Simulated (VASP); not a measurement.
VASP runs on ZnTe (space group F-43m) share one base input (PBE GGA, plane waves, VASP's PBE PAW potentials (set 64)) and change the settings named in each case.

POSCAR:
```
ZnTe
3.0846430
  0.0000000000   1.0000000000   1.0000000000
  1.0000000000   0.0000000000   1.0000000000
  1.0000000000   1.0000000000   0.0000000000
Zn Te
1 1
Cartesian
  1.0000000000   1.0000000000   1.0000000000
  0.5000000000   0.5000000000   0.5000000000
```

File KPOINTS:
```
Automatic mesh
0
Gamma
9 9 9
0 0 0
```

### INCAR
```
! general
SYSTEM   =  ZnTe
PREC     =  Accurate
ENCUT    =  300
LREAL    =  F
LASPH    =  T

! electronic loop
EDIFF    =  1E-6
NELM     =  100
ALGO     =  Normal
LMAXMIX  =  4

! smearing
ISMEAR   =  0
SIGMA    =  0.01

! functional
GGA      =  PE

! ions
ISIF     =  2

! output
LWAVE    =  F
LCHARG   =  F
```

POTCAR, in this order: Zn Te (PBE.64 set). Program: vasp_std.

```
change                                                            E(σ→0) (eV/atom)
----------------------------------------------------------------  ----------------
base run                                                                   -2.5940
EDIFF = 1E-8, LEPSILON = .TRUE., KPOINTS 14×14×14 Γ-centred mesh           -2.5942
EDIFF = 1E-8, LEPSILON = .TRUE., KPOINTS 8×8×8 Γ-centred mesh              -2.5936
EDIFF = 1E-8, LEPSILON = .TRUE., KPOINTS 6×6×6 Γ-centred mesh              -2.5899
NEDOS = 601                                                                -2.5940
NEDOS = 601, KPOINTS 18×18×18 Γ-centred mesh                               -2.5943
NEDOS = 601, KPOINTS 14×14×14 Γ-centred mesh                               -2.5942
```
 Energies of different potentials or functionals have different zeros.  Unless said otherwise, spin-orbit coupling is left out, though it shifts the bands of the heavy elements here.

Left out are runs that ran out of time, are held back, or changed the cell or the kind of run, fixed moments of cells without a moment, rows past the twelfth, gaps on odd meshes, pressures of charged cells and columns that move by less than the noise.

The structure comes from a computed database's ZnTe entry; how it stands against other phases isn't given here. The cell was not relaxed at this level, its lattice was scaled by up to 2.5 %.
